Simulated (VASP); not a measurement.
All values below come from PBE GGA, VASP's PBE PAW potentials (set 64) (plane waves; VASP).

VASP ran on this input.

KPOINTS:
```
Automatic mesh
0
Gamma
10 7 1
0 0 0
```

POSCAR:
```
Rh(110) slab
1.0
  2.7080520107   0.0000000000   0.0000000000
  0.0000000000   3.8297635512   0.0000000000
  0.0000000000   0.0000000000  31.3657987586
Rh
12
Cartesian
  0.0000000000   0.0000000000   8.2357491458
  1.3540260053   1.9148817756   9.5897793125
  0.0000000000   0.0000000000  10.9438094791
  1.3540260053   1.9148817756  12.2978396457
  0.0000000000   0.0000000000  13.6518698123
  1.3540260053   1.9148817756  15.0058999789
  0.0000000000   0.0000000000  16.3598987797
  1.3540260053   1.9148817756  17.7139289463
  0.0000000000   0.0000000000  19.0679591129
  1.3540260053   1.9148817756  20.4219892795
  0.0000000000   0.0000000000  21.7760194461
  1.3540260053   1.9148817756  23.1300496128
```

### INCAR
```
SYSTEM = Rh(110) slab
PREC = Normal; ENCUT = 400; LREAL = F
LASPH = T
EDIFF = 1E-5; NELM = 100; NELMIN = 4
ALGO = Normal; LMAXMIX = 4
ISMEAR = 1; SIGMA = 0.1
GGA = PE
IBRION = 2; NSW = 50; ISIF = 2
EDIFFG = -0.03
LWAVE = T; LCHARG = F
DIPOL = 0.5 0.5 0.5
LDIPOL = T; IDIPOL = 3
```

POTCAR, in this order: Rh_pv (PBE.64 set). Program: vasp_std.

Predict the energy per atom (σ→0), band gap (on the k-mesh).

| Quantity | Result |
|---|---|
| energy per atom (σ→0) | -7.000 eV/atom |
| band gap (on the k-mesh) | none (metal, semimetal or under 0.01 eV) |

**OSZICAR**
```
...
DAV:   2    -0.839995186549E+02   -0.61756E-02   -0.38167E-02  5444   0.892E-01    0.685E-01
DAV:   3    -0.839965118950E+02    0.30068E-02   -0.17108E-02  5712   0.659E-01    0.243E-01
DAV:   4    -0.839961643935E+02    0.34750E-03   -0.23081E-03  5764   0.335E-01    0.146E-01
DAV:   5    -0.839960428770E+02    0.12152E-03   -0.39102E-04  5680   0.168E-01    0.974E-02
DAV:   6    -0.839960235545E+02    0.19323E-04   -0.95639E-05  5000   0.846E-02    0.765E-02
DAV:   7    -0.839960026688E+02    0.20886E-04   -0.25844E-04  4776   0.836E-02    0.446E-02
DAV:   8    -0.839959962110E+02    0.64577E-05   -0.38005E-05  3672   0.452E-02
   8 F= -.83995996E+02 E0= -.83995200E+02  d E =-.413115E-03
```

The cell is a thin slab with vacuum, built from Rh (fcc): (110) face.
